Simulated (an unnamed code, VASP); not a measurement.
# Sb in two plane-wave programs, part 2 of 2

Wanted: the spread between two codes on one cell, functional and k mesh. The cell is taken from a series of runs on this material, whose earlier steps may have relaxed, scaled, displaced or heated it; both programs get it as it stands.

VASP 6.6.1 and the unnamed code.

So far: The structure; VASP: zone-centre phonons, PBE, pair 1; the unnamed code: zone-centre phonons, PBE, pair 1; Side by side.

## (5) VASP: zone-centre phonons, PBE, pair 2

Level of this step: PBE; plane waves and PAW (Sb) (VASP).

Second derivatives magnify differences that forces hide, and they need a tight electronic threshold.

Contents of INCAR:

```
SYSTEM = Sb
PREC = Accurate
ENCUT = 500
EDIFF = 1E-08
NELM = 120
ISMEAR = 0
SIGMA = 0.01
LREAL = .FALSE.
ALGO = Normal
GGA = PE
NBANDS = 11
LORBIT = 11
LWAVE = .FALSE.
LCHARG = .FALSE.
ISIF = 2
IBRION = 8
LASPH = .TRUE.
GGA_COMPAT = .FALSE.
EFERMI = MIDGAP
NELMDL = -8
KPAR = 2
```

Contents of POSCAR:

```
Sb
1.0
    4.1232575468      0.0000000000      0.0000000000
   -2.0616287734      3.7493880709      0.0000000000
    0.0000000000      0.0000000000     27.0800000000
Sb
2
Direct
    0.3352227825      0.6704455650      0.3987540658
    0.6647772175      0.3295544350      0.3397983714
```

Contents of KPOINTS:

```
Automatic mesh
0
Gamma
9 9 1
0 0 0
```

Potentials, in the order of the species: Sb (PBE family, release 64).

Command:

```bash
> mpirun -np 2 vasp_std
```

Numbers of over 12 decimals in the logs are rounded to 6 here.

The program printed:

```text
[... set-up lines as in an earlier step ...]
 entering main loop
       N       E                     dE             d eps       ncg     rms          rms(c)
DAV:   1     0.544194145939E+02    0.54419E+02   -0.24054E+03   550   0.531E+02
DAV:   2    -0.271661751245E+01   -0.57136E+02   -0.52547E+02   844   0.857E+01
DAV:   3    -0.803542206964E+01   -0.53188E+01   -0.53091E+01   809   0.336E+01
DAV:   4    -0.810702855451E+01   -0.71606E-01   -0.71598E-01   677   0.503E+00
[...]
DAV:  24    -0.806939758229E+01   -0.11620E-06   -0.11531E-09   610   0.863E-05    0.553E-06
DAV:  25    -0.806939759631E+01   -0.14027E-07    0.80462E-10   523   0.195E-05    0.342E-06
DAV:  26    -0.806939760302E+01   -0.67054E-08    0.83087E-10   474   0.132E-05
   1 F= -.80693976E+01 E0= -.80693976E+01  d E =0.000000E+00
 Linear response reoptimize wavefunctions to high precision
DAV:   1    -0.806939760355E+01   -0.53501E-09    0.86442E-10   503   0.368E-06
DAV:   2    -0.806939760351E+01    0.46157E-10    0.87549E-10   428   0.103E-06
 Linear response DOF=           3
 Linear response progress:
[...]
RMM:   9    -0.237084938597E-01    0.48871E-07   -0.10381E-09  1040   0.114E-04    0.150E-05
RMM:  10    -0.237085250093E-01   -0.31150E-07   -0.47710E-10  1011   0.565E-05    0.448E-06
RMM:  11    -0.237085343962E-01   -0.93869E-08   -0.20848E-10  1051   0.148E-05    0.227E-06
 first order change of Fermi-energy   0.13116E+01
 force on displaced ion       1 direction 2 :   0.000  -5.274  -0.308
 Linear response progress:
  Degree of freedom:   3/  3
       N       E                     dE             d eps       ncg     rms          rms(c)
RMM:   1    -0.415307421180E-01   -0.41531E-01    0.29008E-02  1083   0.112E+00
RMM:   2    -0.410448011550E-01    0.48594E-03   -0.16271E-03   922   0.234E-01    0.684E-02
RMM:   3    -0.407737543511E-01    0.27105E-03   -0.16844E-04   994   0.684E-02    0.401E-02
RMM:   4    -0.405535612799E-01    0.22019E-03   -0.15486E-04  1018   0.537E-02    0.118E-02
[...]
RMM:  17    -0.405785882228E-01   -0.23965E-07   -0.22678E-09  1070   0.164E-05    0.676E-06
RMM:  18    -0.405785547417E-01    0.33481E-07   -0.17081E-09  1051   0.146E-05    0.163E-06
RMM:  19    -0.405785613820E-01   -0.66404E-08   -0.13601E-09   962   0.320E-06    0.117E-06
 first order change of Fermi-energy   0.31830E+01
 force on displaced ion       1 direction 3 :   0.000  -0.310  -8.494
 Linear response finished
```

Parts of OUTCAR (step 5):

```text
  Total       -0.2251184     -1.3301473      0.1228413      0.0000000      0.0043076      0.0000000
  in kB       -0.8615331     -5.0905041      0.4701166      0.0000000      0.0164855      0.0000000
  external PRESSURE =      -1.8273069 kB  Pullay stress =       0.0000000 kB

 POSITION                                       TOTAL-FORCE (eV/Angst)
 -----------------------------------------------------------------------------------
     -0.00000      2.51376     10.79826         0.000000      0.002649      0.077976
      2.06163      1.23563      9.20174         0.000000     -0.002649     -0.077976
 -----------------------------------------------------------------------------------
    total drift:                               -0.000000      0.000001      0.000003

[... 1 part as in an earlier step ...]

[... 1 further part left out ...]
```

## (6) the unnamed code: zone-centre phonons, PBE, pair 2

The same cell, functional and mesh now go to the unnamed code, which takes its cutoff from its data sets.

The cell is taken from a series of runs on this material, whose earlier steps may have relaxed, scaled, displaced or heated it; both programs get it as it stands.

Contents of input.yaml:

```yaml
crystal:
  lattice:
    - [4.1232575468, 0.0, 0.0]
    - [-2.0616287734, 3.7493880709, 0.0]
    - [0.0, 0.0, 27.08]
  atoms:
    - { symbol: Sb, position: [0.3352227825, 0.670445565, 0.3987540658] }
    - { symbol: Sb, position: [0.6647772175, 0.329554435, 0.3397983714] }
  periodic: [true, true, false]
kpoints:
  mp_grid: { grid: [9, 9, 1] }
hamiltonian:
  xc: pbe
  pseudopotentials: { kind: paw, paw: { folder: soft_1 } }
scf:
  occupations: { method: fixed }
output:
  eigenvalues: true
phonons:
  method: dfpt
```

Command:

```bash
> dft run input.yaml --threads 4 --pin off --max-ram 16384MiB --backend cpu --events-out ev --progress --plain --runs-dir out
```

The program printed:

```text
[...]
Crystal: 2 atoms, lattice volume = 418.648 Å³
Basis set: ecut = 420 eV, 8121 PW (Γ), exchange–correlation on 60×60×384 points (8 copies of the dense FFT grid, shifted against one another)
Bands: 19, of which v1, the nominal top of the filled ones, is band 15 counted from 1 (14 counted from 0)
Symmetry: 4 space group operations
[...]
k-point 2: bands = [... 11 lower, -11.3225, -7.2852, -5.5983, -5.2994, -3.2690, -1.7048, -1.5063, -0.0651]
  k-point 24: bands = [... 11 lower, -12.0857, -7.5388, -7.3816, -5.6137, -2.5102, -2.4223, -1.5376, 0.5901]
[...]
ASR residual: 1.344e-4 → 0.000e0 eV/Å²; symmetrization residual: 4.430e-6 eV/Å²
[...]
ASR residual per site (eV/Å²): 1.19e-4 1.34e-4
  Γ frequencies (cm⁻¹): 0.00 0.00 0.00 151.25 156.51 191.99
[...]
[key lines of the parts left out:]
SCF converged after 9 iterations
Free energy (F): -12968.958107 eV
Fermi energy:    -4.927047 eV
```

The job ended after 40 s (4 threads of Arm Neoverse V1, shared host; peak memory 1.2 GiB).

## (7) Side by side

What differs besides the data sets and the points named for the pairs above, as far as they apply: the data sets hold 30 valence electrons in the unnamed code (on its PAW soft_1 files) and 10 in VASP. Total energies have different zeros and are not compared.

Compared:

| quantity | unnamed code | VASP | difference |
| --- | --- | --- | --- |
| optical mode 1 (cm⁻¹) | 151.2 | 153.1 | -1.19 % |
| optical mode 2 (cm⁻¹) | 156.5 | 158.3 | -1.13 % |
| optical mode 3 (cm⁻¹) | 192.0 | 195.1 | -1.61 % |

Modes are paired by rising frequency, not by their patterns, so a pair may set unlike modes beside each other; they are those without the splitting of longitudinal modes. Where the cell holds vacuum, a pressure given here is an average over it and none of the material.

## (8) VASP: zone-centre phonons, PBE, pair 3

Second derivatives magnify differences that forces hide, and they need a tight electronic threshold.

INCAR is that of step 5.

Contents of POSCAR:

```
Sb
1.0
    4.2469552732      0.0000000000      0.0000000000
   -2.1234776366      3.6779711553      0.0000000000
    0.0000000000      0.0000000000     27.0800000000
Sb
2
Direct
    0.3333333334      0.6666666668      0.3986322190
    0.6666666668      0.3333333334      0.3399202182
```

KPOINTS is that of step 5.

Command:

```bash
> mpirun -np 2 vasp_std
```

The program printed:

```text
[... set-up lines as in an earlier step ...]
 entering main loop
       N       E                     dE             d eps       ncg     rms          rms(c)
DAV:   1     0.544972859831E+02    0.54497E+02   -0.24974E+03   264   0.541E+02
DAV:   2    -0.282587873466E+01   -0.57323E+02   -0.52178E+02   409   0.857E+01
DAV:   3    -0.800065342766E+01   -0.51748E+01   -0.51526E+01   360   0.330E+01
DAV:   4    -0.810851439562E+01   -0.10786E+00   -0.10784E+00   326   0.583E+00
[...]
DAV:  23    -0.807300397039E+01   -0.10997E-06   -0.61063E-12   359   0.763E-05    0.127E-05
DAV:  24    -0.807300403403E+01   -0.63649E-07   -0.46362E-11   293   0.630E-05    0.925E-06
DAV:  25    -0.807300404131E+01   -0.72774E-08    0.87173E-10   219   0.150E-05
   1 F= -.80730040E+01 E0= -.80730040E+01  d E =0.000000E+00
 Linear response reoptimize wavefunctions to high precision
DAV:   1    -0.807300404415E+01   -0.28409E-08    0.88007E-10   290   0.974E-06
DAV:   2    -0.807300404416E+01   -0.72760E-11    0.89909E-10   216   0.130E-06
 Linear response DOF=           2
 Linear response progress:
[...]
RMM:   9    -0.235732016127E-01   -0.61672E-07   -0.35333E-10  1732   0.908E-05    0.127E-05
RMM:  10    -0.235732247057E-01   -0.23093E-07   -0.31923E-09  1640   0.441E-05    0.210E-06
RMM:  11    -0.235732220269E-01    0.26788E-08   -0.10487E-09  1777   0.136E-05    0.113E-06
 first order change of Fermi-energy   0.81741E-04
 force on displaced ion       1 direction 1 :  -5.400  -0.001  -0.000
 Linear response progress:
  Degree of freedom:   2/  2
       N       E                     dE             d eps       ncg     rms          rms(c)
RMM:   1    -0.414181780333E-01   -0.41418E-01    0.28398E-02   504   0.112E+00
RMM:   2    -0.408835305415E-01    0.53465E-03   -0.16013E-03   446   0.232E-01    0.676E-02
RMM:   3    -0.406083354210E-01    0.27520E-03   -0.16826E-04   480   0.680E-02    0.398E-02
RMM:   4    -0.403831335737E-01    0.22520E-03   -0.15735E-04   491   0.540E-02    0.116E-02
[...]
RMM:  17    -0.404082671819E-01   -0.24759E-07   -0.21087E-10   506   0.157E-05    0.792E-06
RMM:  18    -0.404082300817E-01    0.37100E-07   -0.45648E-10   505   0.150E-05    0.193E-06
RMM:  19    -0.404082370167E-01   -0.69350E-08   -0.69210E-10   449   0.323E-06    0.170E-06
 first order change of Fermi-energy   0.10749E+01
 force on displaced ion       1 direction 3 :  -0.000   0.000  -8.402
 Linear response finished
```

From OUTCAR (step 8):

```text
  Total       -0.9682682     -0.9682682      0.1215302      0.0000000      0.0000000      0.0000000
  in kB       -3.6675125     -3.6675125      0.4603203      0.0000000      0.0000000      0.0000000
  external PRESSURE =      -2.2915682 kB  Pullay stress =       0.0000000 kB

 POSITION                                       TOTAL-FORCE (eV/Angst)
 -----------------------------------------------------------------------------------
      0.00000      2.45198     10.79496         0.000000      0.000000      0.077771
      2.12348      1.22599      9.20504        -0.000000      0.000000     -0.077771
 -----------------------------------------------------------------------------------
    total drift:                               -0.000000     -0.000000      0.000002

[... 2 further parts left out ...]
```

## (9) the unnamed code: zone-centre phonons, PBE, pair 3

The same cell, functional and mesh now go to the unnamed code, which takes its cutoff from its data sets.

The cell is taken from a series of runs on this material, whose earlier steps may have relaxed, scaled, displaced or heated it; both programs get it as it stands.

input.yaml, the sections that differ from step 6:

```yaml
crystal:
  lattice:
    - [4.2469552732, 0.0, 0.0]
    - [-2.1234776366, 3.6779711553, 0.0]
    - [0.0, 0.0, 27.08]
  atoms:
    - { symbol: Sb, position: [0.3333333333, 0.6666666667, 0.398632219] }
    - { symbol: Sb, position: [0.6666666667, 0.3333333333, 0.3399202182] }
  periodic: [true, true, false]
# kpoints, hamiltonian, scf, output, phonons: as in step 6
```

Command:

```bash
> dft run input.yaml --threads 4 --pin off --max-ram 16384MiB --backend cpu --events-out ev --progress --plain --runs-dir out
```

The program printed:

```text
[...]
Crystal: 2 atoms, lattice volume = 422.994 Å³
Basis set: ecut = 420 eV, 8245 PW (Γ), exchange–correlation on 60×60×384 points (8 copies of the dense FFT grid, shifted against one another)
Bands: 19, of which v1, the nominal top of the filled ones, is band 15 counted from 1 (14 counted from 0)
Symmetry: 12 space group operations
[...]
k-point 2: bands = [... 11 lower, -11.2852, -7.1935, -5.8757, -5.2430, -3.4873, -1.6701, -1.6586, -0.0380]
  k-point 24: bands = [... 11 lower, -12.1052, -7.4940, -7.3474, -5.6478, -2.5147, -2.3354, -1.3434, 0.7359]
[...]
ASR residual: 1.259e-4 → 0.000e0 eV/Å²; symmetrization residual: 3.764e-5 eV/Å²
[...]
ASR residual per site (eV/Å²): 1.26e-4 8.94e-5
  Γ frequencies (cm⁻¹): 0.00 0.00 0.00 153.31 153.31 190.63
[...]
[key lines of the parts left out:]
SCF converged after 9 iterations
Free energy (F): -12968.962050 eV
Fermi energy:    -5.156259 eV
```

Wall time 26 s (4 threads of Arm Neoverse V1, shared host); peak memory 1.2 GiB.

## (10) Side by side

What differs besides the data sets and the points named for the pairs above, as far as they apply: the data sets hold 30 valence electrons in the unnamed code (on its PAW soft_1 files) and 10 in VASP. Total energies have different zeros and are not compared.

Compared:

```csv
quantity,unnamed code,VASP,difference
optical mode 1 to 2 (cm⁻¹),153.3,155.3,-1.29 %
optical mode 3 (cm⁻¹),190.6,193.7,-1.60 %
```

Modes are paired by rising frequency, not by their patterns, so a pair may set unlike modes beside each other; they are those without the splitting of longitudinal modes. Where the cell holds vacuum, a pressure given here is an average over it and none of the material.

## (11) Outcome

| Property | Result |
| --- | --- |
| r.m.s. difference of the optical zone-centre modes, each program's sorted by frequency (zone-centre phonons, PBE, pair 1) | 2.3 cm⁻¹ |
| difference in optical mode 3 (zone-centre phonons, PBE, pair 1) | -1.6 % |
| r.m.s. difference of the optical zone-centre modes, each program's sorted by frequency (zone-centre phonons, PBE, pair 2) | 2.3 cm⁻¹ |
| difference in optical mode 3 (zone-centre phonons, PBE, pair 2) | -1.6 % |
| r.m.s. difference of the optical zone-centre modes, each program's sorted by frequency (zone-centre phonons, PBE, pair 3) | 2.4 cm⁻¹ |
| difference in optical mode 3 (zone-centre phonons, PBE, pair 3) | -1.6 % |

In words: The r.m.s. difference of the optical zone-centre modes, each program's sorted by frequency is 2.3 cm⁻¹ (zone-centre phonons, PBE, pair 1). The data sets hold unlike numbers of valence electrons (30 in the unnamed code and 10 in VASP), so part of the differences may come from the potentials. Among the rows given in per cent, the largest difference of the zone-centre phonons, PBE, pair 1 pair is in optical mode 3, -1.6 %. Among the rows given in per cent, the largest difference of the zone-centre phonons, PBE, pair 2 pair is in optical mode 3, -1.6 %. Among the rows given in per cent, the largest difference of the zone-centre phonons, PBE, pair 3 pair is in optical mode 3, -1.6 %. 1 further pair of this series is not shown here. How closely two codes agree says nothing of how well the functional describes the real material.

[Lines on the potential files, build, host, timing and source positions are cut from VASP's logs without a mark.]

[Logs are printed without paths, hosts, clocks, repeated set-up lines and the standing remarks that a program may print on its own settings, such as how far it seeks lower states.]

[Hosts, paths, dates, database ids (printed as entryN), source tags and the programs' standing remarks are cut or masked in the printed files.]

[VASP runs that did not converge can be left out without a line of their own.]
